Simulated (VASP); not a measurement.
# Fe3Cl (Fm-3m) in VASP: reference runs

Reference runs on Fe3Cl: the cell as given.

Everything below comes from runs of VASP 6.6.1. Logs are shortened: lines on timing, memory, paths and dates and some standing lists are left out, and cuts for length are marked.

**1. The crystal as given**

Symmetry: Fm-3m, No. 225, cubic system. Conventional cell: a = 6.854 Å, b = 6.854 Å, c = 6.854 Å, α = 90.00°, β = 90.00°, γ = 90.00°. Fe (site symmetry -43m) is surrounded by 4 Cl at 2.97 Å and 4 Fe at 2.97 Å. Fe (site symmetry m-3m) has 8 Fe at 2.97 Å as nearest neighbours. Around Cl (site symmetry m-3m) lie 8 Fe at 2.97 Å.

The cell was built by a generator and needn't be a form met in nature.

**2. Single point, PBE, collinear spin, ferromagnetic start**

Input file INCAR:

```
SYSTEM = Fe3Cl
PREC = Accurate
ENCUT = 520
EDIFF = 1E-7
ISMEAR = -1
SIGMA = 0.05
LREAL = .False.
LASPH = .True.
NELM = 120
ALGO = Normal
ISIF = 2
LWAVE = .False.
LCHARG = .False.
ISPIN = 2
MAGMOM = 3 3 3 0
LORBIT = 11
LMAXMIX = 4
GGA = PE
NBANDS = 28
```

Input file KPOINTS:

```
Automatic mesh
0
Gamma
  7 7 7
  0 0 0
```

Input file POSCAR:

```
Fe3Cl
1.0
    0.0000000000      3.4270001000      3.4270001000
    3.4270001000      0.0000000000      3.4270001000
    3.4270001000      3.4270001000      0.0000000000
Fe Cl
3 1
Direct
    0.7500000000      0.7500000000      0.7500000000
    0.2500000000      0.2500000000      0.2500000000
    0.0000000000      0.0000000000      0.0000000000
    0.5000000000      0.5000000000      0.5000000000
```

Potentials or basis: VASP PAW PBE potentials, release 64 (Fe, Cl).

Launch:

```console
cat potpaw_PBE.64/Fe/POTCAR potpaw_PBE.64/Cl/POTCAR > POTCAR
mpirun -np 1 vasp_std > vasp.out
```

OUTCAR:

```text
SYSTEM = Fe3Cl
   PREC = Accurate
   ENCUT = 520
   EDIFF = 1E-7
   ISMEAR = -1
   LREAL = .False.
   LASPH = .True.
   NELM = 120
   ISIF = 2
   ISPIN = 2
   LORBIT = 11
   GGA = PE

 ion  position               nearest neighbor table
   1  0.750  0.750  0.750-   3 2.97   3 2.97   3 2.97   3 2.97
   2  0.250  0.250  0.250-   3 2.97   3 2.97   3 2.97   3 2.97
   3  0.000  0.000  0.000-   1 2.97   1 2.97   1 2.97   1 2.97   2 2.97   2 2.97   2 2.97   2 2.97

   4  0.500  0.500  0.500-

  LATTYP: Found a face centered cubic cell.
 ALAT       =     6.8540002000

  Lattice vectors:

 A1 = (   0.0000000000,   3.4270001000,   3.4270001000)
 A2 = (   3.4270001000,   0.0000000000,   3.4270001000)
 A3 = (   3.4270001000,   3.4270001000,   0.0000000000)

Analysis of symmetry for initial positions (statically):
=====================================================================
 Subroutine PRICEL returns:
 Original cell was already a primitive cell.

 Routine SETGRP: Setting up the symmetry group for a
 face centered cubic supercell.

 Subroutine GETGRP returns: Found 48 space group operations
 (whereof 48 operations were pure point group operations)
 out of a pool of 48 trial point group operations.

The static configuration has the point symmetry O_h .

Analysis of symmetry for dynamics (positions and initial velocities):
=====================================================================
 Subroutine PRICEL returns:
 Original cell was already a primitive cell.

 Routine SETGRP: Setting up the symmetry group for a
 face centered cubic supercell.

 Subroutine GETGRP returns: Found 48 space group operations
 (whereof 48 operations were pure point group operations)
 out of a pool of 48 trial point group operations.

The dynamic configuration has the point symmetry O_h .

Analysis of structural, dynamic, and magnetic symmetry:
=====================================================================
 Subroutine PRICEL returns:
 Original cell was already a primitive cell.

 Routine SETGRP: Setting up the symmetry group for a
 face centered cubic supercell.

 Subroutine GETGRP returns: Found 48 space group operations
 (whereof 48 operations were pure point group operations)
 out of a pool of 48 trial point group operations.

The overall configuration has the point symmetry O_h .

 Subroutine INISYM returns: Found 48 space group operations
 (whereof 48 operations are pure point group operations),
 and found     1 'primitive' translations

----------------------------------------------------------------------------------------

                                     Primitive cell

  volume of cell :      80.4956

  direct lattice vectors                    reciprocal lattice vectors
     0.000000000  3.427000100  3.427000100    -0.145900200  0.145900200  0.145900200
     3.427000100  0.000000000  3.427000100     0.145900200 -0.145900200  0.145900200
     3.427000100  3.427000100  0.000000000     0.145900200  0.145900200 -0.145900200

  length of vectors
     4.846510020  4.846510020  4.846510020     0.252706559  0.252706559  0.252706559

  position of ions in fractional coordinates (direct lattice)
     0.750000000  0.750000000  0.750000000
     0.250000000  0.250000000  0.250000000
     0.000000000  0.000000000  0.000000000
     0.500000000  0.500000000  0.500000000

  ion indices of the primitive-cell ions
   primitive index   ion index
                 1           1
                 2           2
                 3           3
                 4           4

----------------------------------------------------------------------------------------

 KPOINTS: Automatic mesh

Automatic generation of k-mesh.
 Grid dimensions read from file:
 generate k-points for:    7    7    7

 Generating k-lattice:

  Cartesian coordinates                     Fractional coordinates (reciprocal lattice)
    -0.020842886  0.020842886  0.020842886     0.142857143  0.000000000  0.000000000
     0.020842886 -0.020842886  0.020842886     0.000000000  0.142857143  0.000000000
     0.020842886  0.020842886 -0.020842886     0.000000000  0.000000000  0.142857143

  Length of vectors
     0.036100937  0.036100937  0.036100937

  Shift w.r.t. Gamma in fractional coordinates (k-lattice)
     0.000000000  0.000000000  0.000000000

 Subroutine IBZKPT returns following result:
 ===========================================

 Found     20 irreducible k-points:

 Following reciprocal coordinates:
            Coordinates               Weight
  0.000000  0.000000  0.000000      1.000000
  0.142857  0.000000  0.000000      8.000000
  0.285714  0.000000  0.000000      8.000000
  0.428571  0.000000  0.000000      8.000000
  0.142857  0.142857  0.000000      6.000000
  0.285714  0.142857  0.000000     24.000000
[... 12 lines left out ...]
 -0.428571  0.428571  0.142857     24.000000
 -0.285714  0.428571  0.142857     24.000000
   k-points           NKPTS =     20   k-points in BZ     NKDIM =     20   number of bands    NBANDS=     28
   number of dos      NEDOS =    301   number of ions     NIONS =      4
   total plane-waves  NPLWV =  46656
   dimension x,y,z NGX =    36 NGY =   36 NGZ =   36
   dimension x,y,z NGXF=    72 NGYF=   72 NGZF=   72
   ions per type =               3   1
   NGX,Y,Z   is equivalent  to a cutoff of  12.35, 12.35, 12.35 a.u.
   NGXF,Y,Z  is equivalent  to a cutoff of  24.70, 24.70, 24.70 a.u.
 SYSTEM =  Fe3Cl
   PREC   = accura    normal or accurate (medium, high low for compatibility)
   ISTART =      0    job   : 0-new  1-cont  2-samecut
   ICHARG =      2    charge: 1-file 2-atom 10-const
   ISPIN  =      2    spin polarized calculation?
   LNONCOLLINEAR =      F non collinear calculations
   LSORBIT =      F    spin-orbit coupling
   LASPH  =      T    aspherical Exc in radial PAW
   ENCUT  =  520.0 eV  38.22 Ry    6.18 a.u.   9.01  9.01  9.01*2*pi/ulx,y,z
   NELM   =    120;   NELMIN=  2; NELMDL= -5     # of ELM steps
   EDIFF  = 0.1E-06   stopping-criterion for ELM
   LREAL  =      F    real-space projection
   EDIFFG = 0.1E-05   stopping-criterion for IOM
   NSW    =      0    number of steps for IOM
   IBRION =     -1    ionic relax: 0-MD 1-quasi-New 2-CG
   NFREE  =      0    steps in history (QN), initial steepest desc. (CG)
   ISIF   =      2    stress and relaxation
   ISYM   =      2    0-nonsym 1-usesym 2-fastsym
   POTIM  = 0.5000    time-step for ionic-motion
   TEBEG  =    0.0;   TEEND  =   0.0 temperature during run
   PSTRESS=    0.0 pullay stress
   NELECT =      31.0000    total number of electrons
   NUPDOWN=      -1.0000    fix difference up-down
   EMIN   =  10.00;   EMAX   =-10.00  energy-range for DOS
   EFERMI =   0.00;   METHOD = LEGACY
   ISMEAR =    -1;   SIGMA  =   0.05  broadening in eV -4-tet -1-fermi 0-gaus
   EFERMI_NEDOS =   21; number of points for ismear=-14 and -15
   IALGO  =     38    algorithm
   IMIX   =      4    mixing-type and parameters
     AMIX     =   0.40;   BMIX     =  1.00
     AMIX_MAG =   1.60;   BMIX_MAG =  1.00
  volume/ion in A,a.u.               =      20.12       135.80
  Fermi-wavevector in a.u.,A,eV,Ry     =   1.191072  2.250799 19.301933  1.418652
  Thomas-Fermi vector in A             =   2.327142
   LORBIT       =     11    0 simple, 1 ext, 2 COOP (PROOUT), +10 PAW based schemes
   GGA     = PE    functional components
   LHFCALC =     F    Hartree Fock is set to
   AEXX    =    0.0000 exact exchange contribution
   IVDW    =     0    specifies the selected vdW correction
   LEPSILON=     F    determine dielectric tensor
   LRPA    =     F    only Hartree local field effects (RPA)
 spin polarized calculation
  energy-cutoff  :      520.00
  volume of cell :       80.50
 maximum number of plane-waves:      2186
   NGX = 17   NGY = 17   NGZ = 17

 number of electron      31.0000023 magnetization       8.8794667

 Free energy of the ion-electron system (eV)
  ---------------------------------------------------
  ext. energy  EPLUGINS =         0.00000000
  ---------------------------------------------------
  free energy    TOTEN  =       -21.81549326 eV

  energy without entropy =      -21.76755031  energy(sigma->0) =      -21.79152179

 E-fermi :   3.1271     XC(G=0): -10.0701

 val. band max:        3.1027958590   @ k =  -0.4286   0.4286   0.0000
 cond. band min:       3.1361706579   @ k =   0.4286   0.2857   0.0000
 fundamental gap:      0.0333747989
 Fermi energy:         3.1271163056

 spin component 1

 k-point     1 :       0.0000    0.0000    0.0000
  band No.  band energies     occupation
      1     -13.2163      1.00000
      2      -1.9088      1.00000
      3      -1.9088      1.00000
      4      -1.9088      1.00000
      5      -1.2777      1.00000
      6      -0.2615      1.00000
[... 19 lines left out ...]
     26       8.4547      0.00000
     27       8.4548      0.00000
[... 546 lines left out ...]
      4      -1.9979      1.00000
      5      -0.2487      1.00000
      6       0.0908      1.00000
[... 19 lines left out ...]
     26      11.5710      0.00000
     27      11.5901      0.00000
 Fermi energy:         3.1271163056

 spin component 2

 k-point     1 :       0.0000    0.0000    0.0000
  band No.  band energies     occupation
      1     -13.1667      1.00000
      2      -1.6051      1.00000
      3      -1.6051      1.00000
      4      -1.6051      1.00000
      5      -1.0660      1.00000
      6       2.2418      1.00000
[... 19 lines left out ...]
     26       8.9900      0.00000
     27       8.9900      0.00000
[... 546 lines left out ...]
      4      -1.8684      1.00000
      5       1.2145      1.00000
      6       2.0581      1.00000
[... 19 lines left out ...]
     26      11.9683      0.00000
     27      12.0531      0.00000
 [bands above 27 left out]

------------------------ aborting loop because EDIFF is reached ----------------------------------------

  FORCE on cell =-STRESS in cart. coord.  units (eV):
  Direction    XX          YY          ZZ          XY          YZ          ZX
  --------------------------------------------------------------------------------------
  -------------------------------------------------------------------------------------
  Total       -8.0034782     -8.0034782     -8.0034782      0.0000000     -0.0000000      0.0000000
  in kB     -159.3004500   -159.3004500   -159.3004500      0.0000000     -0.0000000      0.0000000
  external PRESSURE =    -159.3004500 kB  Pullay stress =       0.0000000 kB

 VOLUME and BASIS-vectors are now :
 -----------------------------------------------------------------------------
  energy-cutoff  :      520.00
  volume of cell :       80.50
      direct lattice vectors                 reciprocal lattice vectors
     0.000000000  3.427000100  3.427000100    -0.145900200  0.145900200  0.145900200
     3.427000100  0.000000000  3.427000100     0.145900200 -0.145900200  0.145900200
     3.427000100  3.427000100  0.000000000     0.145900200  0.145900200 -0.145900200

 POSITION                                       TOTAL-FORCE (eV/Angst)
 -----------------------------------------------------------------------------------
      5.14050      5.14050      5.14050         0.000000      0.000000      0.000000
      1.71350      1.71350      1.71350        -0.000000     -0.000000     -0.000000
      0.00000      0.00000      0.00000         0.000000      0.000000      0.000000
      3.42700      3.42700      3.42700         0.000000      0.000000      0.000000
 -----------------------------------------------------------------------------------
    total drift:                                0.000000      0.000000      0.000000

  FREE ENERGIE OF THE ION-ELECTRON SYSTEM (eV)
  ---------------------------------------------------
  free  energy   TOTEN  =       -21.8154932632 eV

  energy  without entropy=      -21.7675503081  energy(sigma->0) =      -21.79152179

 total charge

# of ion       s       p       d       tot
------------------------------------------
    1        0.309   0.160   6.080   6.549
    2        0.309   0.160   6.080   6.549
    3        0.367   0.179   6.097   6.643
    4        1.646   3.329   0.000   4.975
--------------------------------------------------
tot          2.631   3.827  18.258  24.716

 magnetization (x)

# of ion       s       p       d       tot
------------------------------------------
    1       -0.023  -0.018   3.087   3.046
    2       -0.023  -0.018   3.087   3.046
    3       -0.022  -0.036   2.971   2.913
    4        0.005   0.051   0.000   0.056
--------------------------------------------------
tot         -0.064  -0.021   9.146   9.061
```

It took 54 s on 1 thread of Intel Xeon 6975P-C (Granite Rapids), shared host; peak memory 0.26 GiB.

What came out:

```
Free energy                                           : -21.8155 eV
Pressure                                              : -15.9 GPa
Band gap on the k mesh                                : none (metal or under the smearing width)
Net moment                                            : 8.88 μB per cell
Site moments                                          : Fe +3.05, +2.91; Cl +0.06 μB
Valence electrons inside the program's atomic spheres : Fe 6.55, 6.64; Cl 4.97
```

Levels at points of the mesh, in eV from the Fermi level:
Spin up:
```csv
k point,band 18,band 19,band 20,band 21,band 22,band 23
"(0.00, 0.00, 0.00)",-2.04,-2.04,-2.04,3.59,3.59,3.59
```
Spin down:
| k point | band 9 | band 10 | band 11 | band 12 | band 13 | band 14 |
| --- | --- | --- | --- | --- | --- | --- |
| (0.00, 0.00, 0.00) | -0.54 | -0.54 | 0.24 | 0.24 | 0.24 | 0.70 |

Caveat: so large a pressure means that the cell lies far from this level's equilibrium, or that cutoff or potentials fall short; semilocal functionals often make such compounds metallic where correlation or magnetic order opens a gap, which also shifts bond lengths; only a ferromagnetic start was run, and an antiferromagnetic order may lie lower in energy. With open d or f shells a metallic result of PBE can be an artefact of self-interaction; +U or a hybrid may open a gap.
